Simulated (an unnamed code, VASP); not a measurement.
# Al61O93 (partly crystallised Al2O3) in two plane-wave programs, part 2 of 2

Wanted: the spread between two codes on one cell, functional and k mesh. Of the first pair: The structure shown is the start of the unnamed-code relaxation below; VASP solves that cell, so the two are compared at the walk's first step.

VASP 6.6.1 and the unnamed code.

So far. Step 3 (VASP: single point, PBE, start cell, pair 1): The run ends at a pressure of -4.73 GPa, with forces up to 2.0 eV/Å.

### Step 6. VASP: single point, PBE, relaxed atoms in a fixed cell, pair 2

Level of this step: PBE, spin-polarised from a ferromagnetic start; plane waves and PAW (Al, O) (VASP).

The same cell, functional, mesh and smearing now go to VASP, with its own data sets.

INCAR

```
SYSTEM = Al61O93
PREC = Accurate
ENCUT = 520
EDIFF = 1E-06
NELM = 200
ISMEAR = -1
SIGMA = 0.025
LREAL = Auto
ALGO = Normal
GGA = PE
NBANDS = 478
ISPIN = 2
MAGMOM = -0 -0 -0 -0 -0 -0 -0 -0 -0 0 0 -0 -0 -0 -0 -0 0 -0 -0 0 0 -0 -0 -0 -0 0 -0 -0 0 -0 0 -0 -0 -0 -0 -0 0 -0 -0 -0 -0 -0 -0 -0 0 -0 0 -0 -0 -0 -0 -0 0 -0 -0 -0 0 -0 -0 -0 0 0.01 0.03 0.01 0 0 0.01 0 0 0 0 0 0 0.02 0 0 -0 0 0 0 0 0 0.05 0.01 0.01 0 0 0 0 0.02 0 0 0 0.02 0 0.08 0.02 0.12 0 0 0 0 0 0.41 0 0.4 0 0.07 0 0.01 0.13 0 0 0 0 0 0 0.34 0 0 0.01 0.19 0.01 0.01 0 0.03 0.01 0 0.14 0 0 0 0 0 0 0 0 0 0 0 0 0 0 0 0 -0 0.01 0.02 0 0 0.03 0.02 0 0.11
LORBIT = 11
LWAVE = .FALSE.
LCHARG = .FALSE.
ISIF = 2
LASPH = .TRUE.
GGA_COMPAT = .FALSE.
```

POSCAR

```
Al61O93
1.0
   11.8191000000      0.0000000000      0.0000000000
    0.0000000000     11.8191000000      0.0000000000
    0.0000000000      0.0000000000     11.8191000000
Al O
61 93
Direct
    0.5417900000      0.4285300000      0.3237300000
    0.3956200000      0.6990600000      0.0840800000
[... 8 atom lines left out ...]
    0.8900500000      0.6831600000      0.7595100000
[... 2 atom lines left out ...]
    0.1168700000      0.8211600000      0.8354800000
    0.4010600000      0.4514100000      0.7489800000
[... 15 atom lines left out ...]
    0.1371900000      0.4515500000      0.5815100000
[... 1 atom line left out ...]
    0.1475100000      0.7114100000      0.0733600000
[... 1 atom line left out ...]
    0.8758000000      0.4266800000      0.7436700000
[... 2 atom lines left out ...]
    0.2542100000      0.2230800000      0.6678000000
[... 1 atom line left out ...]
    0.1484500000      0.4527500000      0.0908400000
    0.2523500000      0.6656500000      0.6693200000
[... 14 atom lines left out ...]
    0.0204300000      0.1980700000      0.6619900000
[... 2 atom lines left out ...]
    0.2723000000      0.3317200000      0.9224000000
    0.0046400000      0.3021700000      0.9256100000
[... 1 atom line left out ...]
    0.1316400000      0.3175500000      0.6500400000
    0.7421800000      0.4342600000      0.8156000000
    0.7791600000      0.6611300000      0.8674600000
[... 4 atom lines left out ...]
    0.0058900000      0.4473800000      0.5012000000
[... 3 atom lines left out ...]
    0.8895200000      0.2951300000      0.6669400000
[... 1 atom line left out ...]
    0.5236400000      0.4389700000      0.8416900000
[... 1 atom line left out ...]
    0.3842800000      0.5766700000      0.6573800000
[... 1 atom line left out ...]
    0.2655000000      0.4260900000      0.1827200000
    0.1598900000      0.8321500000      0.9849900000
    0.0222400000      0.4592600000      0.1774700000
[... 22 atom lines left out ...]
    0.2395100000      0.7326500000      0.8005000000
[... 1 atom line left out ...]
    0.4095000000      0.5710900000      0.0104500000
    0.0274300000      0.7085400000      0.1691000000
    0.0121200000      0.9404800000      0.8223900000
    0.3883300000      0.3225200000      0.6573200000
    0.9922500000      0.1770200000      0.8411000000
    0.2874300000      0.4506900000      0.8385800000
    0.2602000000      0.7379800000      0.5287600000
[... 4 atom lines left out ...]
    0.4042900000      0.8182100000      0.9861800000
    0.0135000000      0.7126800000      0.8368900000
[... 3 atom lines left out ...]
    0.9822200000      0.4226100000      0.8437600000
[... 3 atom lines left out ...]
    0.8990800000      0.3048400000      0.0333800000
    0.2723000000      0.2171200000      0.8302600000
[... 1 atom line left out ...]
    0.1617900000      0.5781400000      0.0197100000
    0.2757500000      0.4535800000      0.4910900000
    0.1396300000      0.3334200000      0.9971500000
    0.8809700000      0.5603400000      0.6642100000
[... 4 atom lines left out ...]
    0.3979800000      0.3276600000      0.0153300000
    0.8838900000      0.8049300000      0.6634700000
[... 2 atom lines left out ...]
    0.2705500000      0.7234200000      0.1656100000
[... 6 atom lines left out ...]
    0.1363800000      0.8726200000      0.6710400000
[... 5 atom lines left out ...]
    0.1377900000      0.5792400000      0.6482100000
```

KPOINTS

```
Automatic mesh
0
Gamma
1 1 1
0 0 0
```

The projector-augmented-wave data sets are Al and O (PBE family, release 64).

The run is started by

```bash
$ export OMP_NUM_THREADS=3
$ mpirun -np 1 vasp_gam
```

The log of the run:

```text
[... set-up lines as in an earlier step ...]
 entering main loop
       N       E                     dE             d eps       ncg     rms          rms(c)
DAV:   1     0.620826041582E+04    0.62083E+04   -0.43568E+05  1944   0.153E+03
DAV:   2    -0.734427173257E+03   -0.69427E+04   -0.67088E+04  2348   0.363E+02
DAV:   3    -0.126315725111E+04   -0.52873E+03   -0.52318E+03  2264   0.104E+02
DAV:   4    -0.127287335679E+04   -0.97161E+01   -0.96733E+01  2256   0.156E+01
[...]
DAV:  38    -0.112773749050E+04    0.23426E-05   -0.32685E-05  2336   0.850E-03    0.961E-03
DAV:  39    -0.112773749158E+04   -0.10720E-05   -0.42829E-06  1704   0.363E-03    0.128E-02
DAV:  40    -0.112773749163E+04   -0.52889E-07   -0.16559E-06  1440   0.271E-03
   1 F= -.11277375E+04 E0= -.11277172E+04  d E =-.406480E-01  mag=     2.9992
```

From OUTCAR (step 6):

```text
 magnetization (x)
# of ion       s       p       d       tot
------------------------------------------
    1       -0.000  -0.000   0.000  -0.000
    2       -0.001  -0.001   0.000  -0.002
    3       -0.000  -0.000   0.000  -0.000
    4       -0.002  -0.002   0.000  -0.004
    5       -0.000  -0.000   0.000  -0.000
    6       -0.000  -0.001   0.000  -0.001
    7       -0.000  -0.000   0.000  -0.000
    8       -0.000   0.000   0.000  -0.000
    9       -0.000  -0.000   0.000  -0.000
   10       -0.000   0.000   0.000   0.000
   11       -0.001  -0.000   0.000  -0.001
   12       -0.000  -0.000   0.000  -0.000
   13       -0.000  -0.000   0.000  -0.000
[...]
--------------------------------------------------
tot          0.021   2.421   0.000   2.442

[... 1 part as in an earlier step ...]
```

The gap is under twice the smearing width, so the edge states are partly filled and the run can't tell a small gap from a semimetal.

### Step 7. Comparison

What differs besides the data sets and the points named for the pairs above, as far as they apply: site moments are counted in spheres of each program's own size. Total energies have different zeros and are not compared.

The two programs side by side:

| quantity | unnamed code | VASP | difference |
| --- | --- | --- | --- |
| total moment (μB) | 3.00 | 3.00 | 0.00 |
| moment on O104 (μB) | 0.41 | 0.43 | -0.01 |
| moment on O106 (μB) | 0.40 | 0.41 | -0.01 |
| moment on O118 (μB) | 0.34 | 0.35 | -0.01 |
| moment on O122 (μB) | 0.19 | 0.20 | -0.01 |
| moment on O129 (μB) | 0.14 | 0.14 | -0.01 |
| moment on O111 (μB) | 0.13 | 0.14 | -0.01 |
| moment on O154 (μB) | 0.11 | 0.12 | -0.01 |
| moment on O98 (μB) | 0.12 | 0.12 | 0.00 |

The largest component of a force difference here is 26 meV/Å.

### Step 8. Summary of results

| Property | Result |
| --- | --- |
| r.m.s. force difference (single point, PBE, start cell, pair 1) | 3.4 % of the r.m.s. force |
| difference in total moment (single point, PBE, relaxed atoms in a fixed cell, pair 2) | 1.5e-4 μB |
| r.m.s. force difference (single point, PBE, relaxed atoms in a fixed cell, pair 2) | 7.7 meV/Å |

In words: The r.m.s. force difference is 3.4 % of the r.m.s. force (single point, PBE, start cell, pair 1), beyond the 3 % picked in this series as the mark of a large difference. Such differences can come from data sets, numerical settings and the points named under the comparisons, not from the functional's error against experiment.

[Lines on the potential files, build, host, timing and source positions are cut from VASP's logs without a mark.]

[Logs are printed without paths, hosts, clocks, repeated set-up lines and the standing remarks that a program may print on its own settings, such as how far it seeks lower states.]

[Hosts, paths, dates, database ids (printed as entryN), source tags and the programs' standing remarks are cut or masked in the printed files.]

[VASP runs that did not converge can be left out without a line of their own.]
